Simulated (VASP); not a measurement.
```
Cd2SSe
1.0
    4.24641     0.00000     0.00000
   -2.12320     3.67750     0.00000
    0.00000     0.00000     6.92047
Cd Se S
2 1 1
Direct
  0.00000   0.00000   0.48968
  0.33333   0.66667   0.01014
  0.33333   0.66667   0.62628
  0.00000   0.00000   0.12189
```

All values below come from r2SCAN meta-GGA, VASP's PBE PAW potentials (set 64) (plane waves; VASP). Numerical set-up: 400 eV cut-off, 7×7×4 Γ-centred mesh, tetrahedra with Blöchl corrections, potentials Cd Se S.

The job: Cd2SeS (space group P3m1), 4 atoms, r2SCAN, static run, 400 eV, 7×7×4 Γ-centred mesh, with bands along high-symmetry lines (nine segments of six points) in the same run. Roughly how much core time does it take on a busy server core?

About 9 core-minutes (one run on a shared machine, a rough figure). The mesh had 28 irreducible k-points, besides those of the band lines; the run had 22 bands, up to 1988 plane waves and 26 electronic steps.

The structure comes from a computed database's Cd2SeS entry (P3m1); how it stands against other phases isn't given here. It was relaxed first.
